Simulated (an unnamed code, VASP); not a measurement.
# Ge2As4W (WGe2As4 monolayer) in two plane-wave programs

Wanted: the spread between two codes on one cell, functional and k mesh. The structure shown is the start of the unnamed-code relaxation below; VASP solves that cell, so the two are compared at the walk's first step.

Main program and level: unnamed code; plane waves, with VASP 6.6.1 beside it; PBEsol with D3(BJ).

### 1. Set-up

The cell holds 7 atoms: 4 As, 2 Ge and 1 W. Its edges and angles: a = 3.730 Å, b = 3.730 Å, c = 49.778 Å, α = 90.0°, β = 90.0°, γ = 120.0°. Vacuum lies along c.

### 2. The unnamed code: relaxation, PBEsol with D3(BJ)

The unnamed code runs on its default PAW (the set named soft_2) files.

The two programs are compared at the cell with which this relaxation starts, whose forces are those of its first step.

The input, input.yaml:

```yaml
crystal:
  lattice:
    - [3.73, 0.0, 0.0]
    - [-1.865, 3.2302747561, 0.0]
    - [0.0, 0.0, 49.7784718071]
  atoms:
    - { symbol: As, position: [0.0, 0.0, 0.4057979136] }
    - { symbol: Ge, position: [0.3333333333, 0.6666666667, 0.4231346983] }
    - { symbol: As, position: [0.3333333333, 0.6666666667, 0.4697411913] }
    - { symbol: W, position: [0.0, 0.0, 0.5] }
    - { symbol: As, position: [0.3333333333, 0.6666666667, 0.5302588087] }
    - { symbol: Ge, position: [0.3333333333, 0.6666666667, 0.5768653017] }
    - { symbol: As, position: [0.0, 0.0, 0.5942020864] }
  periodic: [true, true, false]
kpoints:
  mp_grid: { grid: [12, 12, 1] }
hamiltonian:
  xc: pbesol
  dispersion: d3bj
scf:
  occupations: { method: fermi_dirac, width: 0.05 }
  convergence: { dr2_threshold: 1.0e-09 }
relax:
  f_tol: 0.004
  max_steps: 90
  cell: {}
output:
  write_potential: true
  write_density: true
  volumetric_format: npy
```

Run with:

```
> dft run input.yaml --threads 4 --pin off --max-ram 12288MiB --backend cpu --events-out ev --progress --plain --runs-dir out
```

Numbers of over 12 decimals in the logs are rounded to 6 here.

The log of the run:

```text
Warning: relax.cell: scf.convergence.dr2_threshold = 1e-9 eV is looser than the 1.8640561457e-10 eV advised for a relaxation that steers and ends on the stress (1e-10 eV for each atom of the cell: 7, times the square of relax.cell.stress_2d_tol = 0.05 N/m over 19.4 Å (the atoms' height at the walk's start and 5 Å past either face), 2.580e-2 GPa, over a crystal's default 0.05). What an SCF threshold leaves in a stress goes as its square root, and in the free energy as the threshold itself, and one threshold admits the most on a small cell: [figures from the program's tests cut] Set scf.convergence.dr2_threshold to 1.8640561457e-10 eV or tighter. [rest of the remark cut]
Engine: dft, x86_64-unknown-linux-gnu
Pseudopotentials: kind: paw
Pseudopotential: As, paw, valence charge 15, recommended cutoff 420 eV (normal), As.paw
Pseudopotential: Ge, paw, valence charge 14, recommended cutoff 420 eV (normal), Ge.paw
Pseudopotential: W, paw, valence charge 14, recommended cutoff 420 eV (normal), W.paw
Functional definition: PBEsol
  exchange = pbesol_x
  correlation = pbesol_c
Crystal: 7 atoms, lattice volume = 599.777 Å³
Basis set: ecut = 420 eV, 11771 PW (Γ), exchange–correlation on 50×50×720 points (8 copies of the dense FFT grid, shifted against one another)
Bands: 62, of which v1, the nominal top of the filled ones, is band 51 counted from 1 (50 counted from 0)
Symmetry: 12 space group operations
Space group: P-6m2 (ITA 187), of the structure as read, at distance tolerance 8.4e-5 Å
k-points: 19 of 144 (time reversal used)
Non-local potential: As, projectors of the file, l = 0: 2, l = 1: 2, l = 2: 3, l = 3: 1
Non-local potential: Ge, projectors of the file, l = 0: 2, l = 1: 2, l = 2: 3, l = 3: 1
Non-local potential: W, projectors of the file, l = 0: 3, l = 1: 2, l = 2: 2, l = 3: 1
PAW form: soft (Blöchl's): semilocal exchange-correlation on the pseudo side does not see the compensation charge
PAW frozen core: As, regenerated for the run's functional, and the local potential with it (the file was generated under x = pbe(κ = 0.804, μ = 0.219515), c = pbe(β = 0.066725))
PAW frozen core: Ge, regenerated for the run's functional, and the local potential with it (the file was generated under x = pbe(κ = 0.804, μ = 0.219515), c = pbe(β = 0.066725))
PAW frozen core: W, regenerated for the run's functional, and the local potential with it (the file was generated under x = pbe(κ = 0.804, μ = 0.219515), c = pbe(β = 0.066725))
PAW one-centre angular grid: As, 590 points (default); XC on 64 Gauss nodes
PAW one-centre angular grid: Ge, 590 points (default); XC on 64 Gauss nodes
PAW one-centre angular grid: W, 590 points (default); XC on 64 Gauss nodes
Initial density: superposition of atomic densities (neutral atoms: chi_scale 0, normalization atom), corrected by the library's trained network
Initial wavefunctions: pseudopotential atomic-orbital guess
Functional: x = pbesol(κ = 0.804, μ = 0.123457), c = pbesol(β = 0.046)
SCF iter   1: F=—  HF=-38016.512291 eV  |F-HF|=—  |Δ(HF+E_count)|=         —  Δρ=3.75e-3  dr2=9.15e-1  ethr=1.77e-3  ⟨swp⟩=11.7  Hψ=6214  notcnv=0  defer=15
preconditioner: auto → LDOS  [insulator: Δε(μ)=0.371 eV  Ē_g=8.797 eV  σ=0.050 eV  W_gap=0.95  n_scr=86 (ndim 8)  ℏωp=8.8 eV  f_vac=0.738  D(μ)=0.05/eV (n_scr^D=2)  ε∞_Penn≈2.0  β→1.0]
SCF iter   2: F=—  HF=-38017.573386 eV  |F-HF|=—  |Δ(HF+E_count)|=    1.06e0  Δρ=1.56e-2  dr2=2.33e1  ethr=8.97e-4  ⟨swp⟩=6.1  Hψ=2878  notcnv=0  defer=62  recentre
SCF iter   3: F=—  HF=-38016.441122 eV  |F-HF|=—  |Δ(HF+E_count)|=    1.13e0  Δρ=1.88e-3  dr2=2.67e-1  ethr=8.97e-4  ⟨swp⟩=5.4  Hψ=2055  notcnv=0  defer=68
SCF iter   4: F=—  HF=-38016.414898 eV  |F-HF|=—  |Δ(HF+E_count)|=   2.62e-2  Δρ=7.99e-4  dr2=2.30e-2  ethr=2.62e-4  ⟨swp⟩=3.9  Hψ=1869  notcnv=0  defer=69
SCF iter   5: F=—  HF=-38016.411981 eV  |F-HF|=—  |Δ(HF+E_count)|=   2.92e-3  Δρ=2.05e-4  dr2=1.73e-3  ethr=2.26e-5  ⟨swp⟩=2.6  Hψ=1593  notcnv=0  defer=69
SCF iter   6: F=—  HF=-38016.411816 eV  |F-HF|=—  |Δ(HF+E_count)|=   1.66e-4  Δρ=1.43e-4  dr2=4.76e-4  ethr=1.70e-6  ⟨swp⟩=3.0  Hψ=1932  notcnv=0  defer=69
SCF iter   7: F=—  HF=-38016.411784 eV  |F-HF|=—  |Δ(HF+E_count)|=   3.21e-5  Δρ=5.26e-5  dr2=1.34e-4  ethr=4.66e-7  ⟨swp⟩=2.8  Hψ=1561  notcnv=0  defer=69
[...]
SCF iter   6: F=-38017.583065 eV  HF=-38017.583065 eV  |F-HF|=1.67e-9  |Δ(HF+E_count)|=   1.96e-9  Δρ=3.62e-7  dr2=6.48e-10  ethr=1.00e-12  ⟨swp⟩=10.5  Hψ=9850  notcnv=0
SCF 6 converged in 6 iterations: F = -38017.583065 eV  dr2 = 6.48e-10
relax step   6: F+E_penalty+E_count = -38017.58306521 eV  Δ(F+E_penalty+E_count) = -4.058e-6 eV  max|allowed force component| = 8.013e-4 eV/Å  Δτ_max = 0.0004 Å  P = -0.001 N/m  Ω = 553.761 Å³  energy of the carried Pulay correction = +2.202e-3 eV  fix = [c, alpha, beta]  reactions: c -0.000 N/m  (6 SCF iters, accepted)
Basis set: ecut = 420 eV, 10613 PW (Γ), exchange–correlation on 48×48×720 points (8 copies of the dense FFT grid, shifted against one another)
Initial wavefunctions: pseudopotential atomic-orbital guess (no wavefunctions were taken with the density)
iter 1 solved again at ethr=7.46e-7 eV; its pass at ethr=3.10e-3 eV (dr2=7.61e-4 eV) is discarded
SCF iter   1: F=—  HF=-38017.581162 eV  |F-HF|=—  |Δ(HF+E_count)|=         —  Δρ=3.82e-5  dr2=1.42e-6  ethr=7.46e-7  ⟨swp⟩=6.4  Hψ=10662  notcnv=0
eigensolver tolerance schedule: the retry pair's looser diagonalisation over-reported the residual by 534.55 of it (diagonalisation noise at 0.15 of the residual, at the tolerance the schedule requests for it); recorded, not acted on — ethr = c·dr2/N_el stays at c = 1.0e-1
preconditioner: auto → Resta (q_TF=auto, 2.058 Å⁻¹)  ε∞=2.1  [insulator: Δε(μ)=0.653 eV  Ē_g=8.819 eV  σ=0.050 eV  W_gap=1.00  n_scr=62 (ndim 8)  ℏωp=9.2 eV  f_vac=0.724  D(μ)=0.01/eV (n_scr^D=0)  ε∞_Penn≈2.1  vacuum switching on, ρ_ref=5.6e-3 e/Å³]
SCF iter   2: F=—  HF=-38017.581141 eV  |F-HF|=—  |Δ(HF+E_count)|=   2.05e-5  Δρ=2.47e-5  dr2=1.08e-6  ethr=1.39e-9  ⟨swp⟩=4.3  Hψ=3428  notcnv=0
SCF iter   3: F=—  HF=-38017.581141 eV  |F-HF|=—  |Δ(HF+E_count)|=   2.58e-7  Δρ=9.85e-6  dr2=1.07e-6  ethr=1.06e-9  ⟨swp⟩=2.6  Hψ=2206  notcnv=0
SCF iter   4: F=—  HF=-38017.581141 eV  |F-HF|=—  |Δ(HF+E_count)|=   7.41e-8  Δρ=6.78e-6  dr2=2.16e-6  ethr=1.05e-9  ⟨swp⟩=3.0  Hψ=1764  notcnv=0
SCF iter   5: F=—  HF=-38017.581141 eV  |F-HF|=—  |Δ(HF+E_count)|=   1.49e-7  Δρ=3.28e-6  dr2=2.81e-7  ethr=1.05e-9  ⟨swp⟩=2.1  Hψ=1409  notcnv=0
SCF iter   6: F=—  HF=-38017.581141 eV  |F-HF|=—  |Δ(HF+E_count)|=   3.37e-8  Δρ=9.80e-7  dr2=2.20e-8  ethr=2.76e-10  ⟨swp⟩=2.2  Hψ=1606  notcnv=0
SCF iter   7: F=-38017.581141 eV  HF=-38017.581141 eV  |F-HF|=2.47e-10  |Δ(HF+E_count)|=   2.55e-9  Δρ=2.36e-7  dr2=2.21e-10  ethr=1.00e-12  ⟨swp⟩=14.2  Hψ=10651  notcnv=0
SCF 7 converged in 7 iterations: F = -38017.581141 eV  dr2 = 2.21e-10
relax step   7: F+E_penalty+E_count = -38017.58114111 eV  Δ(F+E_penalty+E_count) = +1.924e-3 eV  max|allowed force component| = 8.456e-4 eV/Å  Δτ_max = 0.0000 Å  P = -0.009 N/m  Ω = 553.761 Å³  fix = [c, alpha, beta]  reactions: c -0.000 N/m  stress off target by 8.59e-3 N/m on what of the cell is left free  SCF on the basis re-selected at this cell (its energy is not comparable with the rows above)  (7 SCF iters)
basis re-selected at this cell: Δ(F+E_penalty+E_count) = +1.924e-3 eV, ΔP = -0.007 N/m vs the last step (what re-selecting the basis moved, of the pressure what is left beyond the Pulay correction that the steps carried, after the strain that the cell walked since its last selection, with what the two solves' SCF thresholds leave and, on support functions, any second-order correction that the steps lacked; it is no measure of the basis error at this ecutwfc). The dense FFT grid was sized anew with the basis: this SCF ran on 24×24×360 points, the steps before it on 25×25×360, so part of this shift can come from that change (see relax.cell in the input reference). [rest of the remark cut]
SCF converged after 7 iterations
Free energy (F): -38017.581141 eV
Harris-Foulkes:  -38017.581141 eV  (|F-HF|=2.47e-10)
Internal energy: -38017.581036 eV  (E = F + TS)
E sigma→0 (E₀):  -38017.581088 eV
Entropy (-TS):   -0.000105 eV (-0.015 meV/atom)
Fermi energy:    -4.607830 eV
--- Per-component energies (eV) ---
  E_band       = -2957.547666
  E_kinetic    = 1090.607655
  E_local      = -721572.477726  (includes V_loc(G=0)·N_el)
  E_nonlocal   = -1826.032022
  E_hartree    = 359934.910552
  E_xc         = -731.158461
  E_vxc        = -686.733676  (∫ρ·V_xc dr)
  E_paw        = -19568.448182  (= ΣΔE_a)
  E_vpaw       = 167.270129  (= ΣTr[D̂ρ^β])
  E_aug_tail   = 0.000579  (compensation charges beyond the density's cutoff)
  E_ewald      = 344651.338054
  E_disp       = -2.244864  (pairwise vdW)
  E_core_change = 5.923379  (= ΣΔE_core)
  E_smearing   = -0.000105  (= −TS)
  E_closure    = 0.000000  (closes the sum)
  Σ components = -38017.581141   (vs F -38017.581141, Δ=0.00e0)
--- Forces (eV/Å), atoms counted from 1 ---
  atom   1  As     0.00000000    -0.00000000    -0.00078771
  atom   2  Ge    -0.00000000    -0.00000000     0.00084558
  atom   3  As    -0.00000000    -0.00000000    -0.00041123
  atom   4  W      0.00000000    -0.00000000    -0.00000000
  atom   5  As    -0.00000000    -0.00000000     0.00041123
  atom   6  Ge    -0.00000000    -0.00000000    -0.00084558
  atom   7  As     0.00000000    -0.00000000     0.00078771
  max |Σ_I F_I| component: 1.49e-16 eV/Å
--- 2D stress c σ (N/m, compression-positive) ---
       -0.008591       0.000000       0.000000
        0.000000      -0.008591      -0.000000
        0.000000      -0.000000      -0.000000
  P = ½ c Tr σ = -0.0086 N/m
--- Band table (eV; the first three rows and the last of 19) ---
  k-point 0: bands = [... 47 lower, -4.9653, -4.9653, -4.9283, -4.9283, -2.4391, -2.4380, -1.8493, -1.8493, ... 7 higher]
  k-point 1: bands = [... 47 lower, -5.6406, -5.1856, -5.1411, -5.0523, -2.3477, -2.2898, -1.6841, -1.6698, ... 7 higher]
  k-point 2: bands = [... 47 lower, -5.8675, -5.6663, -5.6110, -5.2250, -2.8741, -2.7563, -1.9759, -1.7774, ... 7 higher]
  k-point 18: bands = [... 47 lower, -7.6077, -6.7019, -5.9899, -4.9343, -4.2753, -4.0482, -3.1009, -2.9191, ... 7 higher]
  the weakly bound empty levels are not read free of the cell's end (no_gap_told)
--- Relaxed structure (6 steps of the walk, 6 accepted, 1 SCFs on fresh bases) ---
  F+E_penalty+E_count = -38017.58114111 eV   max|allowed force component| = 8.456e-4 eV/Å   (the final SCF, on the basis selected at the relaxed cell)
  cell:  # Å, volume = 553.7608 Å³
    - [3.584058, -8.101423197753012e-18, 0]
    - [-1.792029, 3.103885, 0]
    - [0, 0, 49.7784718071]
  atoms:
    - { symbol: As, position: [1.2386517533737067e-17, -5.1357255561990634e-17, 0.398456] }
    - { symbol: Ge, position: [0.333333, 0.666667, 0.422338] }
    - { symbol: As, position: [0.333333, 0.666667, 0.470566] }
    - { symbol: W, position: [1.0573552618555009e-17, -5.1357255561990634e-17, 0.500000] }
    - { symbol: As, position: [0.333333, 0.666667, 0.529434] }
    - { symbol: Ge, position: [0.333333, 0.666667, 0.577662] }
    - { symbol: As, position: [8.760587703372919e-18, -5.1357255561990634e-17, 0.601544] }
```

It took 2.7 min on 4 threads of Intel Xeon Platinum 8488C (Sapphire Rapids), shared host; peak memory 1.5 GiB.

Reading the cycles: dr2 is the Hartree energy of the density residual (eV), the measure of convergence; HF is the Harris–Foulkes estimate of the energy, which meets the free energy F at convergence.

(Part 1 of 2 ends here.)

[Lines on the potential files, build, host, timing and source positions are cut from VASP's logs without a mark.]

[Logs are printed without paths, hosts, clocks, repeated set-up lines and the standing remarks that a program may print on its own settings, such as how far it seeks lower states.]

[Hosts, paths, dates, database ids (printed as entryN), source tags and the programs' standing remarks are cut or masked in the printed files.]

[VASP runs that did not converge can be left out without a line of their own.]
